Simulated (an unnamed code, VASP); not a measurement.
Zr2CdF6: VASP beside the unnamed code

```
Zr Cd F
1.0
     0.00000    4.00476    4.00476
     4.00476    0.00000    4.00476
     4.00476    4.00476    0.00000
Zr Cd F
2 1 6
Direct
  0.25000 0.25000 0.25000
  0.75000 0.75000 0.75000
  0.00000 0.00000 0.00000
  0.75000 0.25000 0.25000
  0.25000 0.75000 0.75000
  0.25000 0.75000 0.25000
  0.75000 0.25000 0.75000
  0.25000 0.25000 0.75000
  0.75000 0.75000 0.25000
```

Change from the starting cell: ordered vacancies on the cation sites of perovskite (Fm-3m, No. 225).

Alike in both runs: task single point; functional PBE; k mesh 4 × 4 × 4; occupations gaussian, width 0.1 eV; no spin polarisation.

```csv
,VASP,unnamed code
version,VASP 6.6.1,unnamed code
potentials or method,"VASP PAW PBE potentials, release 64 (Zr_sv, Cd, F)","scalar-relativistic, plane waves, PAW"
plane-wave cutoff (eV),520,420
valence electrons in the cell,78,86
```

```tsv
	VASP	unnamed code	unnamed code less VASP
gap on the k mesh at the Fermi level (eV)	none	none	-
pressure (GPa)	8.4	7.3	-1.09
rms of the force components (eV/Å)	1.564	1.445	-0.1193
```

A gap of «none» marks a metal or a gap that the smearing closes. The two sets of potentials don't hold the same shells in valence.

How long it took:

- unnamed code: 3.1 s of wall time on 1 thread of an Arm Neoverse V2, started by `dft run input.yaml --threads 1 --pin off --max-ram 2048MiB --backend cpu --events-out ev --progress --plain --runs-dir out`.

Each time is that of a single run on a shared host, so it is rough. A time includes anything else that the run computed. The unnamed code was a development build.
